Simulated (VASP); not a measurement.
# BeSb with vdW-DF-cx: from relaxation to properties, part 2 of 4

What structure does BeSb take at this level, and what are its properties? The cell is invented: it takes the structure of COD entry 9008631, EuN (space group 225 there), with all of its atoms replaced by other elements, volume scaled by an estimate. It may not be a known or stable phase.

VASP 6.6.1, plane waves and PAW; the level of theory is named at each step.

Still holding for the runs below: This run has no spin polarisation. Its electron count is odd, so without a moment it is a metal by construction.

So far. Step 2 (Full relaxation (vdW-DF-cx)): It ends with forces that vanish by symmetry and a pressure of 0.00 GPa. Step 3 (Second relaxation): It ends with forces that vanish by symmetry and a pressure of 0.09 GPa. The volume moved by under 0.01 %: the run met its threshold at the first step. The relaxed cell has a = 5.231 Å (conventional setting).

## (4) Density, ELF and potential (vdW-DF-cx)

Level of this step: vdW-DF-cx; plane waves and PAW (Sb, Be); invented cell (VASP).

The relaxed cell gets a fresh self-consistent run, on a basis set for its own volume, to fix the density and to check the remaining stress.

INCAR reads:

```
SYSTEM = BeSb
PREC = Accurate
ENCUT = 400
EDIFF = 1E-06
NELM = 100
ISMEAR = -1
SIGMA = 0.05
LREAL = .FALSE.
ALGO = Normal
GGA = CX
AGGAC = 0
LUSE_VDW = .TRUE.
LASPH = .TRUE.
LORBIT = 11
LWAVE = .FALSE.
LCHARG = .TRUE.
ISIF = 2
LELF = .TRUE.
LVHAR = .TRUE.
```

POSCAR reads:

```
BeSb
1.0
    0.0000000000      2.6157394741      2.6157394741
    2.6157394741      0.0000000000      2.6157394741
    2.6157394741      2.6157394741      0.0000000000
Sb Be
1 1
Direct
    0.5000000000      0.5000000000      0.5000000000
    0.0000000000      0.0000000000      0.0000000000
```

KPOINTS reads:

```
Automatic mesh
0
Gamma
7 7 7
0 0 0
```

The projector-augmented-wave data sets are Sb and Be (PBE family, release 64).

On the command line:

```bash
mpirun -np 1 vasp_std
```

The program printed:

```text
[... set-up lines as in an earlier step ...]
 entering main loop
       N       E                     dE             d eps       ncg     rms          rms(c)
[... 11 cycles as in an earlier step ...]
   1 F= -.49842996E+01 E0= -.49802341E+01  d E =-.813086E-02
```

Wall time 21 s (1 MPI rank of Intel Xeon Platinum 8488C (Sapphire Rapids), shared host); peak memory 0.26 GiB.

From OUTCAR (step 4):

```text
The static configuration has the point symmetry O_h .

 Found     20 irreducible k-points:

   NELECT =       7.0000    total number of electrons

 E-fermi :   7.5235

Total vdW correction in eV:      1.0224090

Total vdW correction in eV:      1.0224105

[... 20 parts as in an earlier step ...]
```

Numbers from this step:

```yaml
scf_cycles: 11
```

Valence electrons inside each PAW sphere by angular momentum. Sphere charges, by row:

```tsv
atom	s (e)	p (e)	d (e)	tot (e)
Sb1	1.157	1.268	0.041	2.466
Be2	0.375	0.519	0	0.894
```

Valence density in the ac plane of the conventional cell at fractional y = 0.000, with atoms of Sb and Be within 0.2 Å of it. It is the smooth field of the valence electrons, not physical close to the nuclei.

Values in e/Å³, 14 rows by 14 columns, each cell a mean:
```
 0.12  0.18  0.22  0.26  0.36  0.32  0.00 -0.11  0.20  0.38  0.30  0.23  0.20  0.15
 0.21  0.20  0.18  0.20  0.28  0.36  0.32  0.30  0.35  0.33  0.23  0.18  0.19  0.20
 0.24  0.20  0.16  0.15  0.19  0.28  0.36  0.38  0.32  0.23  0.16  0.15  0.18  0.23
 0.32  0.26  0.18  0.14  0.15  0.20  0.26  0.28  0.23  0.16  0.13  0.16  0.23  0.30
 0.39  0.36  0.27  0.18  0.16  0.18  0.22  0.23  0.20  0.16  0.16  0.23  0.33  0.38
 0.14  0.30  0.36  0.26  0.20  0.20  0.18  0.18  0.19  0.20  0.23  0.32  0.35  0.20
-0.25  0.14  0.39  0.32  0.24  0.21  0.12  0.08  0.18  0.23  0.28  0.38  0.30 -0.11
-0.11  0.20  0.38  0.30  0.23  0.20  0.15  0.12  0.18  0.22  0.26  0.36  0.32  0.00
 0.30  0.35  0.33  0.23  0.18  0.19  0.20  0.21  0.20  0.18  0.20  0.28  0.36  0.32
 0.38  0.32  0.23  0.16  0.15  0.18  0.23  0.24  0.20  0.16  0.15  0.19  0.28  0.36
 0.28  0.23  0.16  0.13  0.16  0.23  0.30  0.32  0.26  0.18  0.14  0.15  0.20  0.26
 0.23  0.20  0.16  0.16  0.23  0.33  0.38  0.39  0.36  0.27  0.18  0.16  0.18  0.22
 0.18  0.19  0.20  0.23  0.32  0.35  0.20  0.14  0.30  0.36  0.26  0.20  0.20  0.18
 0.08  0.18  0.23  0.28  0.38  0.30 -0.11 -0.25  0.14  0.39  0.32  0.24  0.21  0.12
```
Columns run along a (5.2 Å), rows up along c (5.2 Å), edges of the conventional cell, whose origin can differ from the input's. Atoms in or near the plane, at fractional coordinates: Sb at (0.50, 0.00), Sb at (0.00, 0.50), Be at (0.00, 0.00), Be at (0.50, 0.50).

Electrostatic potential energy in the ac plane of the conventional cell at fractional y = 0.000, with atoms of Sb and Be within 0.2 Å of it. With pseudopotentials it is smooth inside the atoms' cores, unlike the true potential.

Ten even steps from '_' (-90 eV) to '@' (2 eV), each cell a mean:
```
++##@@@@%%--____..**@@@@%%++
##%%@@@@@@**----++%%@@@@@@%%
@@@@@@@@@@@@%%##%%@@@@@@@@@@
@@@@@@@@@@@@@@@@@@@@@@@@@@@@
**##@@@@@@@@@@@@@@@@@@@@%%**
..--##@@@@%%##**%%@@@@%%++..
__..**@@@@##++****@@@@##--__
__..**@@@@%%++++##@@@@%%--__
--++%%@@@@@@%%##%%@@@@@@**--
##%%@@@@@@@@@@@@@@@@@@@@@@%%
@@@@@@@@@@@@@@@@@@@@@@@@@@@@
@@@@@@@@@@%%****##@@@@@@@@@@
**%%@@@@%%++....--##@@@@%%##
****@@@@##--____..**@@@@##++
```
Columns run along a (5.2 Å; values clipped at the 3rd and 97th percentile), rows up along c (5.2 Å), edges of the conventional cell, whose origin can differ from the input's. Atoms in or near the plane, at fractional coordinates: Sb at (0.50, 0.00), Sb at (0.00, 0.50), Be at (0.00, 0.00), Be at (0.50, 0.50).

ELF in the ac plane of the conventional cell at fractional y = 0.000, with atoms of Sb and Be within 0.2 Å of it. It is the smooth field of the valence electrons, not physical close to the nuclei.

Ten even steps from '0' (0.03) to '9' (0.83), each cell a mean:
```
02689977899741
45568999997554
87446899974457
98534689753479
99854567645799
89987522367998
68998400279997
78997410268997
99975544556899
99744578744689
97534799853468
76457999985456
23679988998752
02799976899840
```
Columns run along a (5.2 Å), rows up along c (5.2 Å), edges of the conventional cell, whose origin can differ from the input's. Atoms in or near the plane, at fractional coordinates: Sb at (0.50, 0.00), Sb at (0.00, 0.50), Be at (0.00, 0.00), Be at (0.50, 0.50).

In this run the pressure is 0.09 GPa, small enough to go on.

## (5) Bands along the symmetry lines (vdW-DF-cx)

The mesh alone shows little of the dispersion and can miss band extrema, so KPOINTS_OPT adds a path through the symmetry points after the self-consistent cycle.

INCAR, as its differences from that of step 4:

```diff
@@ -15,5 +15,2 @@
 LWAVE = .FALSE.
-LCHARG = .TRUE.
-ISIF = 2
-LELF = .TRUE.
-LVHAR = .TRUE.
+LCHARG = .FALSE.
```

POSCAR is that of step 4.

KPOINTS is that of step 4.

KPOINTS_OPT reads:

```
Line mode
16
Line-mode
Reciprocal
  0.00000000   0.00000000   0.00000000 GAMMA
  0.50000000   0.00000000   0.50000000 X

  0.50000000   0.00000000   0.50000000 X
  0.50000000   0.25000000   0.75000000 W

  0.50000000   0.25000000   0.75000000 W
  0.37500000   0.37500000   0.75000000 K

  0.37500000   0.37500000   0.75000000 K
  0.00000000   0.00000000   0.00000000 GAMMA

  0.00000000   0.00000000   0.00000000 GAMMA
  0.50000000   0.50000000   0.50000000 L

  0.50000000   0.50000000   0.50000000 L
  0.62500000   0.25000000   0.62500000 U

  0.62500000   0.25000000   0.62500000 U
  0.50000000   0.25000000   0.75000000 W

  0.50000000   0.25000000   0.75000000 W
  0.50000000   0.50000000   0.50000000 L

  0.50000000   0.50000000   0.50000000 L
  0.37500000   0.37500000   0.75000000 K

  0.62500000   0.25000000   0.62500000 U
  0.50000000   0.00000000   0.50000000 X
```

On the command line:

```bash
mpirun -np 1 vasp_std
```

The program printed:

```text
[... set-up lines as in an earlier step ...]
 entering main loop
       N       E                     dE             d eps       ncg     rms          rms(c)
[... 11 cycles as in an earlier step ...]
   1 F= -.49842996E+01 E0= -.49802341E+01  d E =-.813086E-02
 Start KPOINTS_OPT (optional k-point list driver)
k-point batch [1-20\160]
       N       E                     dE             ncg
DAV:   1     0.811130916447E+03   -0.17641E+04      280
DAV:   2     0.437320968765E+03   -0.37381E+03      385
DAV:   3     0.428780396402E+03   -0.85406E+01      420
DAV:   4     0.428745070564E+03   -0.35326E-01      448
DAV:   5     0.428745043892E+03   -0.26672E-04      469
DAV:   6     0.428745043869E+03   -0.23082E-07      455
[...]
k-point batch [141-160\160]
       N       E                     dE             ncg
DAV:   1     0.635372816890E+03   -0.40845E+04      280
DAV:   2     0.290775985409E+03   -0.34460E+03      371
DAV:   3     0.283479619597E+03   -0.72964E+01      399
DAV:   4     0.283452329454E+03   -0.27290E-01      497
DAV:   5     0.283452321263E+03   -0.81917E-05      441
DAV:   6     0.283452321256E+03   -0.65181E-08      476
```

Run time: 27 s. Hardware: 1 MPI rank; peak memory 0.26 GiB.

From OUTCAR (step 5):

```text
   NELECT =       7.0000    total number of electrons

 E-fermi :   7.5235

Total vdW correction in eV:      1.0224090

Total vdW correction in eV:      1.0224105

[... 20 parts as in an earlier step ...]

[... 2 further parts left out ...]
```

Spin-orbit coupling is off here; with elements this heavy it splits and shifts levels by tenths of an eV or more.

The electronic bands at the labelled points (eV, zero at the Fermi level; # counts the bands kept):

```tsv
point	#1	#2	#3	#4	#5
Γ	-12.23	1.30	1.30	1.30	5.94
0.47 of the way	-11.16	-0.85	-0.60	-0.60	2.01
X	-8.32	-5.57	-2.03	-2.03	0.08
0.47 of the way	-8.27	-5.28	-2.86	-2.82	1.63
W	-8.20	-4.28	-4.28	-3.47	4.53
0.47 of the way	-8.30	-4.73	-4.24	-2.53	3.07
K	-8.38	-4.91	-4.37	-1.27	1.58
0.47 of the way	-10.70	-3.12	-1.96	2.02	3.57
Γ	-12.23	1.30	1.30	1.30	5.94
0.53 of the way	-11.20	-3.16	1.26	1.26	4.69
L	-9.58	-6.35	1.61	1.61	2.93
0.53 of the way	-9.12	-5.83	-2.03	-0.14	2.42
U	-8.38	-4.91	-4.37	-1.27	1.58
0.47 of the way	-8.31	-4.77	-4.27	-2.31	2.80
W	-8.20	-4.28	-4.28	-3.47	4.53
0.53 of the way	-9.11	-5.82	-1.80	-0.80	3.81
L	-9.58	-6.35	1.61	1.61	2.93
0.53 of the way	-9.12	-5.83	-2.03	-0.14	2.42
K	-8.38	-4.91	-4.37	-1.27	1.58
jump to U	-8.38	-4.91	-4.37	-1.27	1.58
0.53 of the way	-8.30	-5.43	-2.99	-1.87	0.75
X	-8.32	-5.57	-2.03	-2.03	0.08
```

Of the projections kept (Sb, Be), the largest for each band there; the rest of the weight can lie on other orbitals:

```tsv
point	#1	#2	#3	#4	#5
Γ	Sb 0.82	Sb 0.60	Sb 0.60	Sb 0.60	Sb 0.50
X	Sb 0.94	Sb 0.68	Sb 0.64	Sb 0.64	Be 0.72
W	Sb 0.96	Sb 0.67	Sb 0.67	Be 0.57	Be 0.72
K	Sb 0.95	Sb 0.67	Sb 0.52	Sb 0.66	Be 0.63
Γ	Sb 0.82	Sb 0.60	Sb 0.60	Sb 0.60	Sb 0.50
L	Sb 0.91	Sb 0.54	Sb 1.00	Sb 1.00	Be 0.82
```

The electronic bands as a text plot (rows in eV, shown from -8.0 to 6.1 only):

```
    5.8 |*                      ******
    5.2 | *
    4.6 |  *                   *      *           **
    4.0 |            **       *        *         *  **
    3.5 |                   **          *             **
    2.9 |   *       *  *   *             ***            ***
    2.3 |                 *  ***            **  *          **
    1.7 |    *          **      *       ***   **        *    *
    1.1 |**   *    *        *    *******   *           * *    *
    0.5 | **   *  *        *    *  *                   * **    *
   -0.1 |   *   **             **          **         *    *    *
   -0.7 |    *           **   *     *        *       **   * *
   -1.2 |    **         *      *            * **             *
   -1.8 |      ***           **      *          *   **     *  ***
   -2.4 |     *   **   *                                        *
   -3.0 |          **       **        *      *   * **          *
   -3.6 |      *    ***    *                      **        *
   -4.2 |            **** ***          *      *****          **
   -4.8 |       *   ** ****                   **** *         *
   -5.4 |        ***                    *    *      *       * ***
   -5.9 |                                  **        **   **
   -6.5 |                                **            ***
   -7.1 |
   -7.7 |
         Γ       X    W  K        Γ      L     U  W     L   K|U X
```

There is no gap at this level.

## (6) Total and projected DOS (vdW-DF-cx)

Here the states are counted by energy and projected on the atoms. The mesh is finer than in the run before.

INCAR, as its differences from that of step 5:

```diff
@@ -5,3 +5,3 @@
 NELM = 100
-ISMEAR = -1
+ISMEAR = -5
 SIGMA = 0.05
@@ -16 +16,2 @@
 LCHARG = .FALSE.
+NEDOS = 2001
```

POSCAR is that of step 5.

KPOINTS reads:

```
Automatic mesh
0
Gamma
11 11 11
0 0 0
```

On the command line:

```bash
mpirun -np 1 vasp_std
```

The program printed:

```text
[... set-up lines as in an earlier step ...]
 entering main loop
       N       E                     dE             d eps       ncg     rms          rms(c)
DAV:   1     0.153209785571E+02    0.15321E+02   -0.23100E+03   784   0.609E+02
DAV:   2    -0.465109419904E+01   -0.19972E+02   -0.19682E+02  1085   0.939E+01
DAV:   3    -0.501951127973E+01   -0.36842E+00   -0.36649E+00  1099   0.165E+01
DAV:   4    -0.502086517957E+01   -0.13539E-02   -0.13647E-02  1267   0.118E+00
DAV:   5    -0.502086636632E+01   -0.11868E-05   -0.12731E-05  1148   0.252E-02    0.276E+00
DAV:   6    -0.500410312426E+01    0.16763E-01   -0.36876E-02  1008   0.964E-01    0.159E+00
DAV:   7    -0.500279678496E+01    0.13063E-02   -0.27464E-02  1064   0.902E-01    0.216E-01
DAV:   8    -0.500290173364E+01   -0.10495E-03   -0.11032E-03   903   0.316E-01    0.275E-02
DAV:   9    -0.500292554257E+01   -0.23809E-04   -0.51532E-05  1239   0.720E-02    0.162E-02
DAV:  10    -0.500292657305E+01   -0.10305E-05   -0.64497E-06   980   0.155E-02    0.479E-03
DAV:  11    -0.500292536230E+01    0.12107E-05   -0.27803E-07   686   0.407E-03    0.982E-04
DAV:  12    -0.500292538423E+01   -0.21927E-07   -0.14923E-08   588   0.129E-03
   1 F= -.50029254E+01 E0= -.50029254E+01  d E =0.000000E+00
 -----------------------------------------------------------------------------
|                                                                             |
|           W    W    AA    RRRRR   N    N  II  N    N   GGGG   !!!           |
|           W    W   A  A   R    R  NN   N  II  NN   N  G    G  !!!           |
|           W    W  A    A  R    R  N N  N  II  N N  N  G       !!!           |
|           W WW W  AAAAAA  RRRRR   N  N N  II  N  N N  G  GGG   !            |
|           WW  WW  A    A  R   R   N   NN  II  N   NN  G    G                |
|           W    W  A    A  R    R  N    N  II  N    N   GGGG   !!!           |
|                                                                             |
|     Tetrahedron method does not include variations of the Fermi             |
|     occupations, so forces and stress will be inaccurate. We suggest        |
|     using a different smearing scheme ISMEAR = 1 or 2 for metals in         |
|     relaxations.                                                            |
|                                                                             |
 -----------------------------------------------------------------------------
```

The job ended after 30 s (1 MPI rank; peak memory 0.27 GiB).

From OUTCAR (step 6):

```text
   k-points           NKPTS =     56   k-points in BZ     NKDIM =     56   number of bands    NBANDS=      7

   NELECT =       7.0000    total number of electrons

 E-fermi :   7.6296

 k-point     1 :       0.0000    0.0000    0.0000
  band No.  band energies     occupation
      1      -4.7096      2.00000
      2       8.8279      0.00000
      3       8.8279      0.00000
      4       8.8279      0.00000
      5      13.4687      0.00000
      6      15.1826      0.00000
    ...

Total vdW correction in eV:      1.0229633

  Total        0.0091224      0.0091224      0.0091224      0.0000000     -0.0000000      0.0000000
  in kB        0.4083252      0.4083252      0.4083252      0.0000000     -0.0000000      0.0000000
  external PRESSURE =       0.4083252 kB  Pullay stress =       0.0000000 kB

 POSITION                                       TOTAL-FORCE (eV/Angst)
 -----------------------------------------------------------------------------------
      2.61574      2.61574      2.61574         0.000000      0.000000      0.000000
      0.00000      0.00000      0.00000        -0.000000     -0.000000     -0.000000
 -----------------------------------------------------------------------------------
    total drift:                                0.000000     -0.000000     -0.000000

  FREE ENERGIE OF THE ION-ELECTRON SYSTEM (eV)
  ---------------------------------------------------
  free  energy   TOTEN  =        -5.0029253842 eV

  energy  without entropy=       -5.0029253842  energy(sigma->0) =       -5.00292538

Total vdW correction in eV:      1.0229646

[... 6 parts as in an earlier step ...]

[... 10 further parts left out ...]
```

With tetrahedra the forces and stress of a metal are not exact derivatives of the energy.

Numbers from this step:

```
SCF cycles             : 12
irreducible k-points   : 56
free energy (TOTEN)    : -5.003 eV
Fermi energy           : 7.630 eV
pressure               : 0.04083 GPa
DOS at the Fermi level : 0.7076 states/eV/cell
```

The density of states has structure finer than the step of the table below, so its rows give means over 0.5 eV, whole bins alone (the curve runs from -12.0 to 4.58 eV). Peaks (eV: height): total -5.24: 2.32, -5.11: 1.39, -2.06: 1.21, 2.94: 1.70; Sb p -5.24: 0.535, -5.11: 0.310, -2.06: 0.320, 1.18: 0.289; Be p -5.24: 0.205, -2.06: 0.148, 2.94: 0.492; Be s -5.00: 0.116, -4.07: 0.0615, -3.08: 0.072, 2.94: 0.102; Sb s -8.56: 0.585.

States under -12.0 eV and over 4.6 eV are left out. Density of states against energy, zero at the Fermi level; means over each step; values in states/eV/cell:

```tsv
energy (eV)	total	Sb p	Be p	Be s	Sb s	Sb d
-11.5	0.264	0.00294	0.00287	0.0189	0.109	0
-11.0	0.353	0.00550	0.00605	0.0217	0.149	0
-10.5	0.448	0.00802	0.0105	0.0224	0.196	2.0e-4
-10.0	0.607	0.0102	0.0186	0.0209	0.283	4.5e-4
-9.5	0.826	0.0112	0.0294	0.0166	0.413	8.5e-4
-9.0	0.773	0.00886	0.0247	0.0110	0.415	7.3e-4
-8.5	0.572	0.00347	0.0135	0.00736	0.331	5.8e-4
-8.0	0	0	0	0	0	0
-7.5	0	0	0	0	0	0
-7.0	0	0	0	0	0	0
-6.5	0.0249	0.00530	1.7e-4	0.00425	3.2e-4	0
-6.0	0.289	0.0614	0.00463	0.0459	0.00582	4.3e-4
-5.5	0.638	0.139	0.0281	0.0738	0.0194	0.00158
-5.0	1.28	0.285	0.0813	0.105	0.0541	0.00366
-4.5	0.597	0.131	0.0319	0.0552	0.0458	0.00188
-4.0	0.686	0.155	0.0461	0.0562	0.0416	0.00360
-3.5	0.731	0.172	0.0605	0.0474	0.0376	0.00475
-3.0	0.794	0.189	0.0700	0.0552	0.0334	0.00684
-2.5	0.923	0.230	0.0951	0.0537	0.0298	0.00855
-2.0	1.09	0.287	0.131	0.0441	0.0272	0.0103
-1.5	0.979	0.264	0.123	0.0342	0.0203	0.0111
-1.0	0.902	0.254	0.117	0.0243	0.0177	0.0114
-0.5	0.805	0.236	0.106	0.0164	0.0147	0.0109
0.0	0.715	0.221	0.0905	0.0128	0.0142	0.0101
0.5	0.697	0.208	0.0779	0.0349	0.0197	0.0128
1.0	0.765	0.218	0.0810	0.0577	0.0270	0.0169
1.5	0.746	0.188	0.0894	0.0712	0.0272	0.0225
2.0	0.554	0.0592	0.0943	0.0812	0.0257	0.0307
2.5	0.686	0.0442	0.155	0.0811	0.0292	0.0453
3.0	1.24	0.0779	0.343	0.0871	0.0437	0.0890
3.5	0.760	0.0557	0.208	0.0431	0.0297	0.0546
4.0	0.606	0.0592	0.138	0.0163	0.0139	0.0509
```

The finer mesh and the other smearing move the Fermi level by +0.11 eV from the 7×7×7 run, one measure of the sampling error in the zero of the bands above. Of the states within 0.3 eV of the Fermi level, the largest shares in the PAW spheres are Sb p 31 % and Be p 13 %. The rest lies in smaller channels or between the spheres.

(Continued in part 3 of 4.)

[Lines on the potential files, build, host, timing and source positions are cut from VASP's logs without a mark.]

[Logs are printed without paths, hosts, clocks, repeated set-up lines and the standing remarks that a program may print on its own settings, such as how far it seeks lower states.]

[Hosts, paths, dates, database ids (printed as entryN), source tags and the programs' standing remarks are cut or masked in the printed files.]

[A measured line is paired with the nearest computed mode of its activity, which favours agreement.]

[In band tables of VASP the shares of atoms and orbitals are scaled to a sum of 1 inside the atoms' spheres.]
